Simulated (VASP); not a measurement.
The input files of a VASP run:

File POSCAR:
```
TlBr
1
    4.0698000000     0.0000000000     0.0000000000
    0.0000000000     4.0698000000     0.0000000000
    0.0000000000     0.0000000000     4.0698000000
Tl Br
1 1
Cartesian
  0.0000000000   0.0000000000   0.0000000000
  0.5000000000   0.5000000000   0.5000000000
```

**INCAR**
```
SYSTEM = TlBr
PREC = Accurate
ENCUT = 400
EDIFF = 1E-6
NELM = 100
ALGO = Normal
LREAL = .FALSE.
LASPH = .TRUE.
ISMEAR = 0
SIGMA = 0.05
GGA = PE
LMAXMIX = 4
LWAVE = .FALSE.
LCHARG = .FALSE.
ISIF = 2
```

KPOINTS:
```
Automatic mesh
0
Gamma
5 5 5
0 0 0
```

POTCAR, in this order: Tl_d Br (PBE.64 set). Program: vasp_std.

The run wrote:

### standard output
```
 POSCAR found type information on POSCAR TlBr
 POSCAR found :  2 types and       2 ions
 Reading from existing POTCAR
 Reading from existing POTCAR
 LDA part: xc-table for (Slater+PW92), standard interpolation

 -----------------------------------------------------------------------------
|                                                                             |
|           W    W    AA    RRRRR   N    N  II  N    N   GGGG   !!!           |
|           W    W   A  A   R    R  NN   N  II  NN   N  G    G  !!!           |
|           W    W  A    A  R    R  N N  N  II  N N  N  G       !!!           |
|           W WW W  AAAAAA  RRRRR   N  N N  II  N  N N  G  GGG   !            |
|           WW  WW  A    A  R   R   N   NN  II  N   NN  G    G                |
|           W    W  A    A  R    R  N    N  II  N    N   GGGG   !!!           |
|                                                                             |
|     The distance between some ions is very small. Please check the          |
|     nearest-neighbor list in the OUTCAR file.                               |
|     I HOPE YOU KNOW WHAT YOU ARE DOING!                                     |
|                                                                             |
 -----------------------------------------------------------------------------

 POSCAR, INCAR and KPOINTS ok, starting setup
 WAVECAR not read
 entering main loop
       N       E                     dE             d eps       ncg     rms          rms(c)
DAV:   1     0.376283219894E+03    0.37628E+03   -0.10950E+04   684   0.101E+03
DAV:   2     0.306301137436E+03   -0.69982E+02   -0.69256E+02   694   0.223E+02
DAV:   3     0.302018076665E+03   -0.42831E+01   -0.42333E+01   682   0.506E+01
DAV:   4     0.301891308298E+03   -0.12677E+00   -0.12674E+00   724   0.105E+01
DAV:   5     0.301886372913E+03   -0.49354E-02   -0.49353E-02   748   0.182E+00    0.799E+02
DAV:   6     0.305974340017E+03    0.40880E+01   -0.15720E+00   682   0.842E+00    0.502E+02
DAV:   7     0.308120636707E+03    0.21463E+01   -0.36471E+00   694   0.122E+01    0.166E+01
DAV:   8     0.308156664517E+03    0.36028E-01   -0.46639E-01   652   0.468E+00    0.514E+00
DAV:   9     0.308156786376E+03    0.12186E-03   -0.13211E-02   676   0.904E-01    0.236E+00
DAV:  10     0.308156669763E+03   -0.11661E-03   -0.31334E-03   688   0.381E-01    0.111E+00
DAV:  11     0.308156827687E+03    0.15792E-03   -0.56294E-04   616   0.182E-01    0.145E-01
DAV:  12     0.308156830347E+03    0.26600E-05   -0.13262E-04   694   0.733E-02    0.951E-02
DAV:  13     0.308156830152E+03   -0.19462E-06   -0.10471E-05   766   0.221E-02    0.287E-02
DAV:  14     0.308156828651E+03   -0.15014E-05   -0.14577E-06   446   0.880E-03    0.321E-02
DAV:  15     0.308156828602E+03   -0.49040E-07   -0.44394E-07   374   0.564E-03
   1 F= 0.30815683E+03 E0= 0.30815975E+03  d E =-.585071E-02
```

OUTCAR:
```
------------------------ aborting loop because EDIFF is reached ----------------------------------------
  FORCE on cell =-STRESS in cart. coord.  units (eV):
  Direction    XX          YY          ZZ          XY          YZ          ZX
  --------------------------------------------------------------------------------------
  Total      310.0180085    310.0180085    310.0180085    310.3449078    310.3449078    310.3449078
  in kB     7368.4866684   7368.4866684   7368.4866684   7376.2563896   7376.2563896   7376.2563896
  external PRESSURE =    7368.4866684 kB  Pullay stress =       0.0000000 kB
  volume of cell :       67.41
      direct lattice vectors                 reciprocal lattice vectors
     4.069800000  0.000000000  0.000000000     0.245712320  0.000000000  0.000000000
     0.000000000  4.069800000  0.000000000     0.000000000  0.245712320  0.000000000
     0.000000000  0.000000000  4.069800000     0.000000000  0.000000000  0.245712320
  FREE ENERGIE OF THE ION-ELECTRON SYSTEM (eV)
  ---------------------------------------------------
  free  energy   TOTEN  =       308.1568286020 eV

  energy  without entropy=      308.1626793080  energy(sigma->0) =      308.15975396
```
(Selected blocks of OUTCAR.)

Question: From input and log, find the fault in this run and mend it.

Answer: The cause: fractional coordinates stand under the word Cartesian. The run ends without an error. Against the sound run, the energy per atom (σ→0) rises by 156.852 eV/atom; the pressure rises by 737.17 GPa; the band gap falls by 2.64 eV. To mend it, correct POSCAR.
POSCAR:
```
TlBr
1
    4.0698000000     0.0000000000     0.0000000000
    0.0000000000     4.0698000000     0.0000000000
    0.0000000000     0.0000000000     4.0698000000
Tl Br
1 1
Direct
  0.0000000000   0.0000000000   0.0000000000
  0.5000000000   0.5000000000   0.5000000000
```
The mended run (PBE GGA, plane waves, VASP's PBE PAW potentials (set 64)) converges, and its OSZICAR ends with
```
   1 F= -.55446053E+01 E0= -.55446053E+01  d E =-.481232E-14
```

The compound is TlBr in the CsCl type structure. The cell was not relaxed at this level, atoms are displaced from their ideal sites.
